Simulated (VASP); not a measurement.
# ThSb (P6_3/mmc) in VASP: relaxation of shape and atoms at fixed volume with PBEsol

Aim: the relaxation of shape and atoms at fixed volume of ThSb with PBEsol.

Everything below comes from runs of VASP 6.6.1. Logs are shortened: lines on timing, memory, paths and dates and some standing lists are left out, and cuts for length are marked.

## 1. The structure

It takes space group P6_3/mmc (No. 194, hexagonal). Conventional cell: a = 4.929 Å, b = 4.929 Å, c = 6.870 Å, α = 90.00°, β = 90.00°, γ = 120.00°. Th (site symmetry -3m) is surrounded by 6 Sb at 3.32 Å and 2 Th at 3.43 Å. Sb (site symmetry -6m2) has 6 Th at 3.32 Å as nearest neighbours.

The cell comes from a database or a generator and needn't be the stable form of this composition.

## 2. Relaxation of shape and atoms at fixed volume, PBEsol

File INCAR:

```
ALGO = Normal ; EDIFF = 1E-6
EDIFFG = -0.04 ; ENCUT = 600
GGA = PS ; IBRION = 2
ISIF = 4 ; ISMEAR = 0
LASPH = True ; LCHARG = False
LREAL = False ; LWAVE = False
NELM = 100 ; NSW = 60
PREC = Accurate ; SIGMA = 0.05
```

File KPOINTS:

```
k-points
0
Gamma
  4 4 4
```

File POSCAR:

```
ThSb
1.0
    4.9291234383      0.0000000000      0.0000000000
   -2.4645617192      4.2687461160      0.0000000000
    0.0000000000      0.0000000000      6.8699913299
Th Sb
2 2
Direct
    0.0000000000      0.0000000000      0.0000000000
    0.0000000000      0.0000000000      0.5000000000
    0.3333333333      0.6666666667      0.2500000000
    0.6666666667      0.3333333333      0.7500000000
```

Potentials or basis: VASP PAW PBE potentials, release 64 (Th, Sb).

On the command line:

```bash
cat potpaw_PBE.64/Th/POTCAR potpaw_PBE.64/Sb/POTCAR > POTCAR
mpirun -np 1 vasp_std > vasp.out
```

OUTCAR:

```text
EDIFF = 1E-6
   EDIFFG = -0.04
   ENCUT = 600
   GGA = PS
   IBRION = 2
   ISIF = 4
   ISMEAR = 0
   LASPH = True
   LREAL = False
   NELM = 100
   NSW = 60
   PREC = Accurate

 ion  position               nearest neighbor table
   1  0.000  0.000  0.000-   3 3.32   4 3.32   4 3.32   3 3.32   4 3.32   3 3.32   2 3.43   2 3.43

   2  0.000  0.000  0.500-   3 3.32   4 3.32   4 3.32   3 3.32   4 3.32   3 3.32   1 3.43   1 3.43

   3  0.333  0.667  0.250-   1 3.32   2 3.32   1 3.32   2 3.32   1 3.32   2 3.32
   4  0.667  0.333  0.750-   1 3.32   2 3.32   1 3.32   2 3.32   1 3.32   2 3.32

  LATTYP: Found a hexagonal cell.
 ALAT       =     4.9291234383
 C/A-ratio  =     1.3937551810

  Lattice vectors:

 A1 = (   4.9291234383,   0.0000000000,   0.0000000000)
 A2 = (  -2.4645617192,   4.2687461160,   0.0000000000)
 A3 = (   0.0000000000,   0.0000000000,   6.8699913299)

Analysis of symmetry for initial positions (statically):
=====================================================================
 Subroutine PRICEL returns:
 Original cell was already a primitive cell.

 Routine SETGRP: Setting up the symmetry group for a
 hexagonal supercell.

 Subroutine GETGRP returns: Found 24 space group operations
 (whereof 12 operations were pure point group operations)
 out of a pool of 24 trial point group operations.

The static configuration has the point symmetry D_3d.
 The point group associated with its full space group is D_6h.

Analysis of symmetry for dynamics (positions and initial velocities):
=====================================================================
 Subroutine PRICEL returns:
 Original cell was already a primitive cell.

 Routine SETGRP: Setting up the symmetry group for a
 hexagonal supercell.

 Subroutine GETGRP returns: Found 24 space group operations
 (whereof 12 operations were pure point group operations)
 out of a pool of 24 trial point group operations.

The dynamic configuration has the point symmetry D_3d.
 The point group associated with its full space group is D_6h.

 Subroutine INISYM returns: Found 24 space group operations
 (whereof 12 operations are pure point group operations),
 and found     1 'primitive' translations

----------------------------------------------------------------------------------------

                                     Primitive cell

  volume of cell :     144.5527

  direct lattice vectors                    reciprocal lattice vectors
     4.929123438  0.000000000  0.000000000     0.202875828  0.117130414  0.000000000
    -2.464561719  4.268746116  0.000000000     0.000000000  0.234260828  0.000000000
[... 70 lines left out ...]
   ISPIN  =      1    spin polarized calculation?
   LNONCOLLINEAR =      F non collinear calculations
   LSORBIT =      F    spin-orbit coupling
   LASPH  =      T    aspherical Exc in radial PAW
   ENCUT  =  600.0 eV  44.10 Ry    6.64 a.u.   9.84  9.84 13.72*2*pi/ulx,y,z
   NELM   =    100;   NELMIN=  2; NELMDL= -5     # of ELM steps
   EDIFF  = 0.1E-05   stopping-criterion for ELM
   LREAL  =      F    real-space projection
   EDIFFG = -.4E-01   stopping-criterion for IOM
   NSW    =     60    number of steps for IOM
   IBRION =      2    ionic relax: 0-MD 1-quasi-New 2-CG
   NFREE  =      1    steps in history (QN), initial steepest desc. (CG)
   ISIF   =      4    stress and relaxation
   ISYM   =      2    0-nonsym 1-usesym 2-fastsym
   POTIM  = 0.5000    time-step for ionic-motion
   TEBEG  =    0.0;   TEEND  =   0.0 temperature during run
   PSTRESS=    0.0 pullay stress
   NELECT =      34.0000    total number of electrons
   NUPDOWN=      -1.0000    fix difference up-down
   EMIN   =  10.00;   EMAX   =-10.00  energy-range for DOS
   EFERMI =   0.00;   METHOD = LEGACY
   ISMEAR =     0;   SIGMA  =   0.05  broadening in eV -4-tet -1-fermi 0-gaus
   EFERMI_NEDOS =   21; number of points for ismear=-14 and -15
   IALGO  =     38    algorithm
   IMIX   =      4    mixing-type and parameters
     AMIX     =   0.40;   BMIX     =  1.00
     AMIX_MAG =   1.60;   BMIX_MAG =  1.00
  volume/ion in A,a.u.               =      36.14       243.87
  Fermi-wavevector in a.u.,A,eV,Ry     =   1.010553  1.909668 13.894504  1.021217
  Thomas-Fermi vector in A             =   2.143549
   LORBIT       =      0    0 simple, 1 ext, 2 COOP (PROOUT), +10 PAW based schemes
   GGA     = PS    functional components
   LHFCALC =     F    Hartree Fock is set to
   AEXX    =    0.0000 exact exchange contribution
   IVDW    =     0    specifies the selected vdW correction
   LEPSILON=     F    determine dielectric tensor
   LRPA    =     F    only Hartree local field effects (RPA)
 conjugate gradient relaxation of ions
 non-spin polarized calculation
 Gauss-broadening in eV      SIGMA  =   0.05
  energy-cutoff  :      600.00
  volume of cell :      144.55
 maximum number of plane-waves:      4848
 NGX is ok and might be reduce to    40
   NGX = 19   NGY = 19   NGZ = 27

--------------------------------------- Ionic step        1  -------------------------------------------

 number of electron      34.0000000 magnetization

 Free energy of the ion-electron system (eV)
  ---------------------------------------------------
  ext. energy  EPLUGINS =         0.00000000
  ---------------------------------------------------
  free energy    TOTEN  =       -27.69191524 eV

  energy without entropy =      -27.68689350  energy(sigma->0) =      -27.68940437

------------------------ aborting loop because EDIFF is reached ----------------------------------------

  FORCE on cell =-STRESS in cart. coord.  units (eV):
  Direction    XX          YY          ZZ          XY          YZ          ZX
  --------------------------------------------------------------------------------------
  -------------------------------------------------------------------------------------
  Total       -7.1805351     -7.1805351     -0.8004940      0.0000000     -0.0000000      0.0000000
  in kB      -79.5868258    -79.5868258     -8.8724269      0.0000000     -0.0000000      0.0000000
  external PRESSURE =     -56.0153595 kB  Pullay stress =       0.0000000 kB
[... 63 lines left out ...]
--------------------------------------- Ionic step        3  -------------------------------------------

 number of electron      33.9999999 magnetization

 Free energy of the ion-electron system (eV)
  ---------------------------------------------------
  ext. energy  EPLUGINS =         0.00000000
  ---------------------------------------------------
  free energy    TOTEN  =       -28.06763197 eV

  energy without entropy =      -28.06369410  energy(sigma->0) =      -28.06566304

 E-fermi :   6.0803     XC(G=0):  -9.6519

 val. band max:        6.0404604273   @ k =   0.2500   0.0000   0.5000
 cond. band min:       6.2377840354   @ k =   0.0000   0.0000   0.5000
 fundamental gap:      0.1973236081
 Fermi energy:         6.0803478120

 k-point     1 :       0.0000    0.0000    0.0000
  band No.  band energies     occupation
      1     -34.4061      2.00000
      2     -34.3790      2.00000
      3     -12.5192      2.00000
      4     -12.2129      2.00000
      5     -12.2129      2.00000
      6     -12.1357      2.00000
[... 308 lines left out ...]
  FREE ENERGIE OF THE ION-ELECTRON SYSTEM (eV)
  ---------------------------------------------------
  free  energy   TOTEN  =       -28.0676319722 eV

  energy  without entropy=      -28.0636941018  energy(sigma->0) =      -28.06566304

 reached required accuracy - stopping structural energy minimisation
```

OSZICAR:

```text
N       E                     dE             d eps       ncg     rms          rms(c)
DAV:   1     0.359377791893E+03    0.35938E+03   -0.14367E+04   504   0.159E+03
DAV:   2     0.276340889615E+02   -0.33174E+03   -0.32824E+03   728   0.340E+02
DAV:   3    -0.264882702930E+02   -0.54122E+02   -0.53333E+02   760   0.129E+02
[... 30 lines left out ...]
DAV:   5    -0.280684565182E+02    0.15994E-02   -0.73347E-03   761   0.488E-01    0.300E-01
DAV:   6    -0.280676178056E+02    0.83871E-03   -0.33891E-03   710   0.320E-01    0.919E-02
DAV:   7    -0.280676304527E+02   -0.12647E-04   -0.18325E-04   659   0.903E-02    0.461E-02
DAV:   8    -0.280676321545E+02   -0.17018E-05   -0.20280E-05   809   0.272E-02    0.600E-03
DAV:   9    -0.280676319722E+02    0.18230E-06   -0.27750E-06   523   0.908E-03
   3 F= -.28067632E+02 E0= -.28065663E+02  d E =-.375717E+00
```

Run time: 2.3 min. Hardware: 1 thread of Intel Xeon Platinum 8259CL at 2.50GHz (Skylake/Cascade Lake), shared host; peak memory 0.31 GiB.

Results:

- Free energy: -28.0676 eV
- Energy gained by relaxing: 93.9 meV/atom
- Ionic steps: 3
- Pressure after relaxing: -6.9 GPa
- Band gap on the k mesh: none (metal or under the smearing width)

Step by step:
```tsv
step	energy change (eV)	largest force (eV/Å)	pressure (GPa)	volume (Å³)
1	0.0000	0.0000	-5.60	144.55
2	-0.2393	0.0000	-6.01	144.55
3	-0.3757	0.0000	-6.94	144.55
```

Final structure:
```xyz
4
Lattice="4.6425 0.0000 0.0000 -2.3213 4.0205 0.0000 0.0000 0.0000 7.7444" Properties=species:S:1:pos:R:3 pbc="T T T"
Th   -2.3213    4.0205    7.7444
Th   -2.3213    4.0205    3.8722
Sb    0.0000    2.6804    1.9361
Sb    2.3213    1.3402    5.8083
```

Caveat: the k mesh is coarse (spacing up to 0.37 Å⁻¹), so the values aren't converged; the PAW data sets were made with another functional, which shifts forces and pressure a little; spin-orbit coupling is left out, which moves the levels of the heavy elements.
